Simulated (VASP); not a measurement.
# MgB9N9 in VASP: a series of runs

One slab, MgB9N9, is run at these levels: PBE; tasks: single point.

Everything below comes from runs of VASP 6.6.1. Logs are shortened: lines on timing, memory, paths and dates and some standing lists are left out, and cuts for length are marked.

## Step 1: Starting point

The cell holds a slab with vacuum, 19 atoms: a = 7.530 Å, b = 7.530 Å, c = 13.000 Å, α = 90.00°, β = 90.00°, γ = 120.00°.

The cell was built by a generator and needn't be a form met in nature.

## Step 2: Single point, PBE

INCAR

```
ALGO = Fast
EDIFF = 1E-7
ENCUT = 520
GGA = PE
ISIF = 2
ISMEAR = -1
LASPH = True
LCHARG = False
LREAL = Auto
LWAVE = False
NBANDS = 52
NELM = 100
PREC = Accurate
SIGMA = 0.05
```

KPOINTS

```
k-points
0
Gamma
  2 2 1
```

POSCAR

```
MgB9N9
1.0
    7.5300000000      0.0000000000      0.0000000000
   -3.7650000000      6.5211710000      0.0000000000
    0.0000000000      0.0000000000     13.0000000000
B N Mg
9 9 1
Direct
    0.0010694295      0.0005646225      0.0684200000
    0.0010626639      0.3339869480      0.0683374615
    0.0010638428      0.6672899699      0.0686115385
    0.3344576215      0.0005816440      0.0686276923
    0.3344651703      0.3339688531      0.0684668462
    0.3344575008      0.6673776842      0.0685719231
    0.6676591421      0.0005637024      0.0685837692
    0.6677361533      0.3339559720      0.0685934615
    0.6677451008      0.6672718749      0.0686413077
    0.2233381999      0.1116971170      0.0684977692
    0.2233513562      0.4451234295      0.0683996154
    0.2233150034      0.7783994623      0.0685524615
    0.5566247653      0.1117076979      0.0685513077
    0.5566766025      0.4450780389      0.0685796923
    0.5566272799      0.7783924084      0.0685376923
    0.8899068747      0.1116854626      0.0683817692
    0.8899494822      0.4450835594      0.0685470000
    0.8899475989      0.7783517715      0.0685739231
    1.0784385670      0.2477206931      0.3865250000
```

Potentials or basis: VASP PAW PBE potentials, release 64 (B, N, Mg).

Run with:

```console
> cat potpaw_PBE.64/B/POTCAR potpaw_PBE.64/N/POTCAR potpaw_PBE.64/Mg/POTCAR > POTCAR
> mpirun -np 1 vasp_std > vasp.out
```

OUTCAR:

```text
EDIFF = 1E-7
   ENCUT = 520
   GGA = PE
   ISIF = 2
   ISMEAR = -1
   LASPH = True
   LREAL = Auto
   NELM = 100
   PREC = Accurate

 ion  position               nearest neighbor table
   1  0.001  0.001  0.068-  18 1.45  10 1.45  16 1.45
   2  0.001  0.334  0.068-  17 1.45  11 1.45  16 1.45
   3  0.001  0.667  0.069-  18 1.45  17 1.45  12 1.45
   4  0.334  0.001  0.069-  13 1.45  12 1.45  10 1.45
   5  0.334  0.334  0.068-  14 1.45  11 1.45  10 1.45
   6  0.334  0.667  0.069-  12 1.45  15 1.45  11 1.45
[... 10 lines left out ...]
  17  0.890  0.445  0.069-   3 1.45   2 1.45   8 1.45
  18  0.890  0.778  0.069-   3 1.45   9 1.45   1 1.45
  19  0.078  0.248  0.387-

  LATTYP: Found a hexagonal cell.
 ALAT       =     7.5300000000
 C/A-ratio  =     1.7264276228

  Lattice vectors:

 A1 = (   7.5300000000,   0.0000000000,   0.0000000000)
 A2 = (  -3.7650000000,   6.5211710000,   0.0000000000)
 A3 = (   0.0000000000,   0.0000000000,  13.0000000000)

Analysis of symmetry for initial positions (statically):
=====================================================================
 Subroutine PRICEL returns:
 Original cell was already a primitive cell.

 Routine SETGRP: Setting up the symmetry group for a
 hexagonal supercell.

 Subroutine GETGRP returns: Found  1 space group operations
 (whereof  1 operations were pure point group operations)
 out of a pool of 24 trial point group operations.

The static configuration has the point symmetry C_1 .

Analysis of symmetry for dynamics (positions and initial velocities):
=====================================================================
 Subroutine PRICEL returns:
 Original cell was already a primitive cell.

 Routine SETGRP: Setting up the symmetry group for a
 hexagonal supercell.

 Subroutine GETGRP returns: Found  1 space group operations
 (whereof  1 operations were pure point group operations)
 out of a pool of 24 trial point group operations.

The dynamic configuration has the point symmetry C_1 .

 Subroutine INISYM returns: Found  1 space group operations
 (whereof  1 operations are pure point group operations),
 and found     1 'primitive' translations

----------------------------------------------------------------------------------------

                                     Primitive cell

  volume of cell :     638.3574

  direct lattice vectors                    reciprocal lattice vectors
     7.530000000  0.000000000  0.000000000     0.132802125  0.076673346  0.000000000
    -3.765000000  6.521171000  0.000000000     0.000000000  0.153346692  0.000000000
     0.000000000  0.000000000 13.000000000     0.000000000  0.000000000  0.076923077

  length of vectors
     7.530000000  7.529999748 13.000000000     0.153346687  0.153346692  0.076923077

  position of ions in fractional coordinates (direct lattice)
     0.001069429  0.000564623  0.068420000
     0.001062664  0.333986948  0.068337462
     0.001063843  0.667289970  0.068611539
     0.334457622  0.000581644  0.068627692
     0.334465170  0.333968853  0.068466846
     0.334457501  0.667377684  0.068571923
[... 11 lines left out ...]
     0.889947599  0.778351771  0.068573923
     0.078438567  0.247720693  0.386525000

  ion indices of the primitive-cell ions
   primitive index   ion index
                 1           1
                 2           2
                 3           3
                 4           4
                 5           5
                 6           6
[... 11 lines left out ...]
                18          18
                19          19

----------------------------------------------------------------------------------------

 KPOINTS: k-points

Automatic generation of k-mesh.
 Grid dimensions read from file:
 generate k-points for:    2    2    1

 Generating k-lattice:

  Cartesian coordinates                     Fractional coordinates (reciprocal lattice)
     0.066401062  0.038336673  0.000000000     0.500000000  0.000000000  0.000000000
     0.000000000  0.076673346  0.000000000     0.000000000  0.500000000  0.000000000
     0.000000000  0.000000000  0.076923077     0.000000000  0.000000000  1.000000000

  Length of vectors
     0.076673343  0.076673346  0.076923077

  Shift w.r.t. Gamma in fractional coordinates (k-lattice)
     0.000000000  0.000000000  0.000000000

 Subroutine IBZKPT returns following result:
 ===========================================

 Found      4 irreducible k-points:

 Following reciprocal coordinates:
            Coordinates               Weight
  0.000000  0.000000  0.000000      1.000000
  0.500000  0.000000  0.000000      1.000000
  0.000000  0.500000  0.000000      1.000000
  0.500000  0.500000  0.000000      1.000000
   k-points           NKPTS =      4   k-points in BZ     NKDIM =      4   number of bands    NBANDS=     52
   number of dos      NEDOS =    301   number of ions     NIONS =     19
   total plane-waves  NPLWV = 307328
   dimension x,y,z NGX =    56 NGY =   56 NGZ =   98
   dimension x,y,z NGXF=   112 NGYF=  112 NGZF=  196
   ions per type =               9   9   1
   NGX,Y,Z   is equivalent  to a cutoff of  12.36, 12.36, 12.53 a.u.
   NGXF,Y,Z  is equivalent  to a cutoff of  24.73, 24.73, 25.06 a.u.
 SYSTEM =  unknown system
   PREC   = accura    normal or accurate (medium, high low for compatibility)
   ISTART =      0    job   : 0-new  1-cont  2-samecut
   ICHARG =      2    charge: 1-file 2-atom 10-const
   ISPIN  =      1    spin polarized calculation?
   LNONCOLLINEAR =      F non collinear calculations
   LSORBIT =      F    spin-orbit coupling
   LASPH  =      T    aspherical Exc in radial PAW
   ENCUT  =  520.0 eV  38.22 Ry    6.18 a.u.  14.00 14.00 24.17*2*pi/ulx,y,z
   NELM   =    100;   NELMIN=  2; NELMDL= -5     # of ELM steps
   EDIFF  = 0.1E-06   stopping-criterion for ELM
   LREAL  =      T    real-space projection
   EDIFFG = 0.1E-05   stopping-criterion for IOM
   NSW    =      0    number of steps for IOM
   IBRION =     -1    ionic relax: 0-MD 1-quasi-New 2-CG
   NFREE  =      0    steps in history (QN), initial steepest desc. (CG)
   ISIF   =      2    stress and relaxation
   ISYM   =      2    0-nonsym 1-usesym 2-fastsym
   POTIM  = 0.5000    time-step for ionic-motion
   TEBEG  =    0.0;   TEEND  =   0.0 temperature during run
   PSTRESS=    0.0 pullay stress
   NELECT =      74.0000    total number of electrons
   NUPDOWN=      -1.0000    fix difference up-down
   EMIN   =  10.00;   EMAX   =-10.00  energy-range for DOS
   EFERMI =   0.00;   METHOD = LEGACY
   ISMEAR =    -1;   SIGMA  =   0.05  broadening in eV -4-tet -1-fermi 0-gaus
   EFERMI_NEDOS =   21; number of points for ismear=-14 and -15
   IALGO  =     68    algorithm
   IMIX   =      4    mixing-type and parameters
     AMIX     =   0.40;   BMIX     =  1.00
     AMIX_MAG =   1.60;   BMIX_MAG =  1.00
  volume/ion in A,a.u.               =      33.60       226.73
  Fermi-wavevector in a.u.,A,eV,Ry     =   0.798235  1.508445  8.669348  0.637179
  Thomas-Fermi vector in A             =   1.905107
   LORBIT       =      0    0 simple, 1 ext, 2 COOP (PROOUT), +10 PAW based schemes
   GGA     = PE    functional components
   LHFCALC =     F    Hartree Fock is set to
   AEXX    =    0.0000 exact exchange contribution
   IVDW    =     0    specifies the selected vdW correction
   LEPSILON=     F    determine dielectric tensor
   LRPA    =     F    only Hartree local field effects (RPA)
 non-spin polarized calculation
 RMM-DIIS sequential band-by-band and
  energy-cutoff  :      520.00
  volume of cell :      638.36
 maximum number of plane-waves:     17178
   NGX = 29   NGY = 29   NGZ = 49

 number of electron      74.0000010 magnetization

 Free energy of the ion-electron system (eV)
  ---------------------------------------------------
  ext. energy  EPLUGINS =         0.00000000
  ---------------------------------------------------
  free energy    TOTEN  =      -158.43991641 eV

  energy without entropy =     -158.43991641  energy(sigma->0) =     -158.43991641

 E-fermi :  -1.1604     XC(G=0):  -4.1098

 val. band max:       -2.3393861059   @ k =   0.5000   0.5000   0.0000
 cond. band min:       0.5920975817   @ k =   0.5000   0.5000   0.0000
 fundamental gap:      2.9314836876
 Fermi energy:        -1.1604051893

 k-point     1 :       0.0000    0.0000    0.0000
  band No.  band energies     occupation
      1     -21.1237      2.00000
      2     -19.1935      2.00000
      3     -19.1925      2.00000
      4     -19.1922      2.00000
      5     -19.1917      2.00000
      6     -19.1915      2.00000
[... 41 lines left out ...]
     48       3.5171      0.00000
     49       3.5275      0.00000

 k-point     2 :       0.5000    0.0000    0.0000
  band No.  band energies     occupation
      1     -20.5998      2.00000
      2     -20.5991      2.00000
      3     -19.6204      2.00000
      4     -19.6200      2.00000
      5     -18.1503      2.00000
      6     -18.1501      2.00000
[... 41 lines left out ...]
     48       2.8575      0.00000
     49       2.8868      0.00000

 k-point     3 :       0.0000    0.5000    0.0000
  band No.  band energies     occupation
      1     -20.5998      2.00000
      2     -20.5991      2.00000
      3     -19.6204      2.00000
      4     -19.6200      2.00000
      5     -18.1504      2.00000
      6     -18.1501      2.00000
[... 41 lines left out ...]
     48       2.8574      0.00000
     49       2.8864      0.00000

 k-point     4 :       0.5000    0.5000    0.0000
  band No.  band energies     occupation
      1     -20.5997      2.00000
      2     -20.5992      2.00000
      3     -19.6203      2.00000
      4     -19.6201      2.00000
      5     -18.1503      2.00000
      6     -18.1502      2.00000
[... 41 lines left out ...]
     48       2.8546      0.00000
     49       2.8866      0.00000
 [bands above 49 left out]

------------------------ aborting loop because EDIFF is reached ----------------------------------------

  FORCE on cell =-STRESS in cart. coord.  units (eV):
  Direction    XX          YY          ZZ          XY          YZ          ZX
  --------------------------------------------------------------------------------------
  -------------------------------------------------------------------------------------
  Total        1.0309056      1.0262689     -0.2155386     -0.0033989     -0.0003089      0.0021958
  in kB        2.5874119      2.5757745     -0.5409682     -0.0085308     -0.0007754      0.0055110
  external PRESSURE =       1.5407394 kB  Pullay stress =       0.0000000 kB

 VOLUME and BASIS-vectors are now :
 -----------------------------------------------------------------------------
  energy-cutoff  :      520.00
  volume of cell :      638.36
      direct lattice vectors                 reciprocal lattice vectors
     7.530000000  0.000000000  0.000000000     0.132802125  0.076673346  0.000000000
    -3.765000000  6.521171000  0.000000000     0.000000000  0.153346692  0.000000000
     0.000000000  0.000000000 13.000000000     0.000000000  0.000000000  0.076923077

 POSITION                                       TOTAL-FORCE (eV/Angst)
 -----------------------------------------------------------------------------------
      0.00593      0.00368      0.88946        -0.000472      0.005834      0.014519
     -1.24946      2.17799      0.88839         0.005363     -0.004519      0.025877
     -2.50434      4.35151      0.89195         0.010991     -0.001103     -0.005684
      2.51628      0.00379      0.89216        -0.008135      0.004605     -0.012404
      1.26113      2.17787      0.89007        -0.001640     -0.003435      0.008813
      0.00579      4.35208      0.89144         0.000381     -0.013833     -0.011091
[... 11 lines left out ...]
      3.77081      5.07577      0.89146        -0.002011      0.012091      0.001652
     -0.34203      1.61543      5.02482         0.000341      0.000018     -0.007276
 -----------------------------------------------------------------------------------
    total drift:                                0.003520      0.002703      0.001193

  FREE ENERGIE OF THE ION-ELECTRON SYSTEM (eV)
  ---------------------------------------------------
  free  energy   TOTEN  =      -158.4399164079 eV

  energy  without entropy=     -158.4399164078  energy(sigma->0) =     -158.43991641
```

It took 3.3 min on 1 thread of Intel Xeon 6975P-C (Granite Rapids), shared host; peak memory 0.67 GiB.

Results:

```
Free energy            : -158.4399 eV
Largest force          : 0.027 eV/Å
Band gap on the k mesh : 2.93 eV, direct
```

Forces on the atoms (eV/Å):
```
B    0.000  0.006  0.015
B    0.005 -0.005  0.026
B    0.011 -0.001 -0.006
B   -0.008  0.005 -0.012
B   -0.002 -0.003  0.009
B    0.000 -0.014 -0.011
B    0.007  0.007 -0.016
B    0.005 -0.007 -0.002
B   -0.004  0.001 -0.011
N   -0.016  0.008 -0.004
N   -0.006 -0.014 -0.007
N   -0.007 -0.003  0.011
N    0.002  0.008  0.010
N   -0.011 -0.005  0.003
N    0.004 -0.001  0.014
N    0.012  0.012 -0.008
N    0.009 -0.006 -0.005
N   -0.002  0.012  0.002
Mg   0.000  0.000 -0.007
```

Caveat: the k mesh is coarse (spacing up to 0.48 Å⁻¹), so the values aren't converged.

## Step 3: Single point, PBE

INCAR

```
SYSTEM = MgB9N9
ALGO     = Fast           ! electronic algorithm
EDIFF    = 1E-6           ! SCF threshold, eV
ENCUT    = 520            ! plane-wave cutoff, eV
GGA      = PE             ! functional
ISIF     = 2              ! what is computed and relaxed
ISMEAR   = -1             ! smearing method
LASPH    = .True.         ! aspherical terms in the spheres
LCHARG   = .False.        ! write CHGCAR
LREAL    = Auto         
LWAVE    = .False.        ! write WAVECAR
NBANDS   = 52             ! bands
NELM     = 100            ! most SCF steps
PREC     = Accurate       ! precision mode
SIGMA    = 0.05           ! smearing width, eV
```

KPOINTS

```
k-points
0
Gamma
  2 2 1
  0 0 0
```

POSCAR

```
MgB9N9
1.0
    7.5300000000      0.0000000000      0.0000000000
   -3.7650000000      6.5211710000      0.0000000000
    0.0000000000      0.0000000000     13.0000000000
B N Mg
9 9 1
Direct
    0.0008093975      0.0008262320      0.0687153077
    0.0007949848      0.3342186549      0.0685987692
    0.0008131492      0.6675413051      0.0687956154
    0.3341949390      0.0008443269      0.0688132308
    0.3342038180      0.3342097608      0.0686432308
    0.3342013648      0.6676221188      0.0687121538
    0.6674376778      0.0008360462      0.0688020000
    0.6674848284      0.3341988732      0.0688043077
    0.6674972922      0.6675345578      0.0688109231
    0.2230678956      0.1119570396      0.0687015385
    0.2230796985      0.4453562098      0.0685130000
    0.2230588198      0.7786530977      0.0687571538
    0.5563766580      0.1119639402      0.0687795385
    0.5564115948      0.4453238536      0.0687654615
    0.5563813400      0.7786532511      0.0687523846
    0.8896761074      0.1119527459      0.0686625385
    0.8897000205      0.4453235470      0.0687542308
    0.8897029148      0.7786244219      0.0688013077
    1.1246667714      0.2848278323      0.3828177692
```

Potentials or basis: VASP PAW PBE potentials, release 64 (B, N, Mg).

Run with:

```console
> cat potpaw_PBE.64/B/POTCAR potpaw_PBE.64/N/POTCAR potpaw_PBE.64/Mg/POTCAR > POTCAR
> mpirun -np 1 vasp_std > vasp.out
```

Run time: 2.7 min. Hardware: 1 thread of Intel Xeon 6975P-C (Granite Rapids), shared host; peak memory 0.67 GiB.

It converged, with:

```yaml
Free_energy: -158.4402 eV
Largest_force: 0.014 eV/Å
Band_gap_on_the_k_mesh: 2.93 eV, direct
```

Forces on the atoms (eV/Å):
```
B    0.001  0.004  0.003
B    0.004 -0.001  0.013
B    0.008 -0.002 -0.001
B   -0.004  0.003 -0.007
B    0.000 -0.001  0.007
B    0.001 -0.009 -0.006
B    0.001  0.005 -0.009
B    0.002 -0.004 -0.001
B   -0.003 -0.001 -0.004
N   -0.010  0.007 -0.001
N   -0.003 -0.008 -0.004
N   -0.004 -0.003  0.005
N    0.000  0.005  0.006
N   -0.008 -0.004  0.000
N    0.002 -0.003  0.007
N    0.008  0.008 -0.003
N    0.006 -0.003 -0.003
N   -0.001  0.006  0.000
Mg   0.000 -0.001 -0.004
```

Levels at points of the mesh, in eV from the valence-band top:
```
           k point  band 34  band 35  band 36  band 37  band 38  band 39  band 40  band 41
(0.00, 0.00, 0.00)    -2.51    -1.17    -1.16    -0.09     3.19     3.49     3.50     3.72
(0.50, 0.00, 0.00)    -2.23    -2.23    -2.07     0.00     2.93     3.41     3.54     3.63
(0.00, 0.50, 0.00)    -2.23    -2.23    -2.07     0.00     2.93     3.41     3.54     3.63
(0.50, 0.50, 0.00)    -2.23    -2.23    -2.07     0.00     2.93     3.42     3.55     3.62
```

Caveat: the k mesh is coarse (spacing up to 0.48 Å⁻¹), so the values aren't converged. PBE gaps usually lie below the measured ones, often by a third to a half.

(Continued in part 2 of 2.)
